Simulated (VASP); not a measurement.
All values below come from AM05 GGA, VASP's PBE PAW potentials (set 64) (plane waves; VASP).

VASP ran on this input.

### POSCAR
```
MgB2
3.0715790
  0.5000000787  -0.8660253810   0.0000000000
  0.5000000787   0.8660253810   0.0000000000
  0.0000000000   0.0000000000   1.1300903352
Mg B
1 2
Cart
  0.0000000000   0.0000000000   0.0000000000
  0.5000000787   0.2886757043   0.5650451676
  0.5000000787  -0.2886757043   0.5650451676
```

**INCAR**
```
ISMEAR = 0
LASPH = .TRUE.   ! aspherical one-centre terms
EDIFF = 1E-7   ! SCF stop (eV)
LWAVE = .FALSE.
LREAL = .FALSE.
SIGMA = 0.05   ! width (eV)
ICHARG = 11   ! fixed density
GGA = AM   ! AM05
LCHARG = .FALSE.
LORBIT = 11
ENCUT = 520   ! plane-wave cut-off (eV)
NELM = 100
PREC = Accurate
ALGO = Normal
SYSTEM = MgB2
```

**KPOINTS**
```
k-points along high-symmetry lines
10
Line-mode
Reciprocal
  0.000000   0.000000   0.000000 ! GAMMA
  0.000000   0.500000   0.000000 ! M

  0.000000   0.500000   0.000000 ! M
 -0.333333   0.666667   0.000000 ! K

 -0.333333   0.666667   0.000000 ! K
  0.000000   0.000000   0.000000 ! GAMMA

  0.000000   0.000000   0.000000 ! GAMMA
  0.000000   0.000000   0.500000 ! A

  0.000000   0.000000   0.500000 ! A
  0.000000   0.500000   0.500000 ! L

  0.000000   0.500000   0.500000 ! L
 -0.333333   0.666667   0.500000 ! H

 -0.333333   0.666667   0.500000 ! H
  0.000000   0.000000   0.500000 ! A

  0.000000   0.500000   0.500000 ! L
  0.000000   0.500000   0.000000 ! M

 -0.333333   0.666667   0.500000 ! H
 -0.333333   0.666667   0.000000 ! K
```

POTCAR, in this order: Mg B (PBE.64 set). Program: vasp_std. Read from the step before: CHGCAR.

The resulting files:

**OSZICAR**
```
       N       E                     dE             d eps       ncg     rms          rms(c)
DAV:   1     0.462179924509E+01    0.46218E+01   -0.38550E+03  1560   0.828E+02
DAV:   2    -0.148528632207E+02   -0.19475E+02   -0.18223E+02  2168   0.995E+01
DAV:   3    -0.150876091049E+02   -0.23475E+00   -0.22393E+00  1736   0.131E+01
DAV:   4    -0.150880913945E+02   -0.48229E-03   -0.48228E-03  2160   0.559E-01
DAV:   5    -0.150880925507E+02   -0.11561E-05   -0.11560E-05  1872   0.175E-02
DAV:   6    -0.150880925565E+02   -0.57989E-08   -0.59617E-08  2208   0.902E-04
   1 F= -.15088093E+02 E0= -.15087163E+02  d E =-.185866E-02
```

### OUTCAR
```
 val. band max:        5.9069038975   @ k =   0.0000   0.0000   0.2222

 cond. band min:       5.9615037661   @ k =  -0.0370   0.0741   0.5000



 k-point     1 :       0.0000    0.0000    0.0000
  band No.  band energies     occupation
      1      -7.1407      2.00000
      2       2.5087      2.00000
      3       5.7446      2.00000
      4       5.7446      2.00000
      5       7.2205      0.00000
      6      11.6477      0.00000
      7      11.6478      0.00000
      8      13.6145      0.00000

 k-point     2 :       0.0000    0.0556    0.0000
  band No.  band energies     occupation
      1      -7.0867      2.00000
      2       2.5612      2.00000
      3       5.4572      2.00000
      4       5.6080      2.00000
      5       7.2644      0.00000
      6      11.6297      0.00000
      7      11.8944      0.00000
      8      13.7281      0.00000

 k-point     3 :       0.0000    0.1111    0.0000
  band No.  band energies     occupation
      1      -6.9248      2.00000
      2       2.7182      2.00000
      3       4.7013      2.00000
      4       5.2592      2.00000
      5       7.4037      0.00000
      6      11.4963      0.00000
      7      12.5712      0.00000
      8      14.0739      0.00000

 k-point     4 :       0.0000    0.1667    0.0000
  band No.  band energies     occupation
      1      -6.6559      2.00000
      2       2.9782      2.00000
      3       3.6782      2.00000
      4       4.8139      2.00000
      5       7.6384      0.00000
      6      11.2315      0.00000
      7      13.5562      0.00000
      8      13.8985      0.00000

 k-point     5 :       0.0000    0.2222    0.0000
  band No.  band energies     occupation
      1      -6.2814      2.00000
      2       2.5401      2.00000
      3       3.3375      2.00000
      4       4.3608      2.00000
      5       7.9550      0.00000
      6      10.9256      0.00000
      7      12.8823      0.00000
      8      14.7594      0.00000
...
```

The density is held fixed in this step, so its total energy and stress have no physical meaning. The occupations and the band edges printed at the top of the OUTCAR excerpt don't either, since they rest on a Fermi level found from the k-points on these lines alone. MgB2 is a metal, and its boron σ bands (bands 3 and 4 at Γ) have holes there, though they are listed as full. For the true Fermi level, take the one from the self-consistent run on a uniform mesh.

The compound is MgB2 in the AlB2 type structure. It was relaxed first.
